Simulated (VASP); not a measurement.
Level of theory: LDA (Ceperley-Alder, Perdew-Zunger), VASP's LDA PAW potentials (set 64) (plane waves; VASP).

VASP input:

**POSCAR**
```
SrSe
1
    0.0000000000     3.0664852758     3.0664852758
    3.0664852758     0.0000000000     3.0664852758
    3.0664852758     3.0664852758     0.0000000000
Sr Se
1 1
Direct
  0.0000000000   0.0000000000   0.0000000000
  0.5000000000   0.5000000000   0.5000000000
```

INCAR:
```
SYSTEM = SrSe
PREC = Accurate
ENCUT = 520
EDIFF = 1E-7
NELM = 100
ALGO = Normal
LREAL = .FALSE.
LASPH = .TRUE.
ISMEAR = -5
LMAXMIX = 4
LWAVE = .FALSE.
LCHARG = .TRUE.
LORBIT = 11
NEDOS = 601
ISIF = 2
```

KPOINTS:
```
Automatic mesh
0
Gamma
8 8 8
0 0 0
```

POTCAR, in this order: Sr_sv Se (LDA.64 set). Program: vasp_std.

Output of the run:

**OUTCAR**
```
 ion  position               nearest neighbor table
   1  0.000  0.000  0.000-   2 3.07   2 3.07   2 3.07   2 3.07   2 3.07   2 3.07
   2  0.500  0.500  0.500-   1 3.07   1 3.07   1 3.07   1 3.07   1 3.07   1 3.07
  LATTYP: Found a face centered cubic cell.
 ALAT       =     6.1329705516
 Subroutine PRICEL returns:
 Original cell was already a primitive cell.
 Subroutine GETGRP returns: Found 48 space group operations
The static configuration has the point symmetry O_h .
The dynamic configuration has the point symmetry O_h .
 Subroutine INISYM returns: Found 48 space group operations
 Subroutine IBZKPT returns following result:
 Found     29 irreducible k-points:

 Following reciprocal coordinates:
            Coordinates               Weight
  0.000000  0.000000  0.000000      1.000000
  0.125000  0.000000  0.000000      8.000000
  0.250000  0.000000  0.000000      8.000000
  0.375000  0.000000  0.000000      8.000000
  0.500000  0.000000  0.000000      4.000000
  0.125000  0.125000  0.000000      6.000000
  0.250000  0.125000  0.000000     24.000000
  0.375000  0.125000  0.000000     24.000000
  0.500000  0.125000  0.000000     24.000000
...
```

**OSZICAR**
```
       N       E                     dE             d eps       ncg     rms          rms(c)
DAV:   1     0.736973281346E+02    0.73697E+02   -0.75468E+03   696   0.121E+03
DAV:   2    -0.601560614634E+01   -0.79713E+02   -0.73973E+02   860   0.220E+02
DAV:   3    -0.103676037380E+02   -0.43520E+01   -0.43199E+01   916   0.480E+01
DAV:   4    -0.105855354846E+02   -0.21793E+00   -0.21775E+00  1056   0.924E+00
DAV:   5    -0.105875605329E+02   -0.20250E-02   -0.20249E-02   920   0.113E+00    0.182E+01
DAV:   6    -0.103317724145E+02    0.25579E+00   -0.47315E-01   840   0.372E+00    0.116E+01
DAV:   7    -0.103092129862E+02    0.22559E-01   -0.29341E-01  1032   0.350E+00    0.170E+00
DAV:   8    -0.103010805552E+02    0.81324E-02   -0.49060E-02   848   0.114E+00    0.353E-01
DAV:   9    -0.103011873880E+02   -0.10683E-03   -0.14054E-03   848   0.283E-01    0.129E-01
DAV:  10    -0.103012199871E+02   -0.32599E-04   -0.46793E-05  1004   0.548E-02    0.175E-02
DAV:  11    -0.103012224052E+02   -0.24182E-05   -0.67533E-06   948   0.183E-02    0.919E-03
DAV:  12    -0.103012227309E+02   -0.32564E-06   -0.10483E-06  1004   0.759E-03    0.522E-03
DAV:  13    -0.103012227507E+02   -0.19781E-07   -0.38484E-08   580   0.195E-03
   1 F= -.10301223E+02 E0= -.10301223E+02  d E =0.000000E+00
```

### OUTCAR
```
------------------------ aborting loop because EDIFF is reached ----------------------------------------
  FORCE on cell =-STRESS in cart. coord.  units (eV):
  Direction    XX          YY          ZZ          XY          YZ          ZX
  --------------------------------------------------------------------------------------
  Total       -0.0009290     -0.0009290     -0.0009290      0.0000000      0.0000000      0.0000000
  in kB       -0.0258100     -0.0258100     -0.0258100      0.0000000      0.0000000      0.0000000
  external PRESSURE =      -0.0258100 kB  Pullay stress =       0.0000000 kB
  volume of cell :       57.67
      direct lattice vectors                 reciprocal lattice vectors
     0.000000000  3.066485276  3.066485276    -0.163053123  0.163053123  0.163053123
     3.066485276  0.000000000  3.066485276     0.163053123 -0.163053123  0.163053123
     3.066485276  3.066485276  0.000000000     0.163053123  0.163053123 -0.163053123
 POSITION                                       TOTAL-FORCE (eV/Angst)
 -----------------------------------------------------------------------------------
      0.00000      0.00000      0.00000         0.000000     -0.000000     -0.000000
      3.06649      3.06649      3.06649        -0.000000      0.000000      0.000000
 -----------------------------------------------------------------------------------
    total drift:                                0.000000     -0.000000     -0.000000
  FREE ENERGIE OF THE ION-ELECTRON SYSTEM (eV)
  ---------------------------------------------------
  free  energy   TOTEN  =       -10.3012227507 eV

  energy  without entropy=      -10.3012227507  energy(sigma->0) =      -10.30122275

 total charge

# of ion       s       p       d       tot
------------------------------------------
    1        2.014   5.779   0.227   8.020
    2        1.438   2.483   0.005   3.926
--------------------------------------------------
tot          3.451   8.262   0.231  11.945
```
(Selected blocks of OUTCAR.)

The compound is SrSe in the rock salt structure. It was relaxed first, which changed the volume by -5 %.
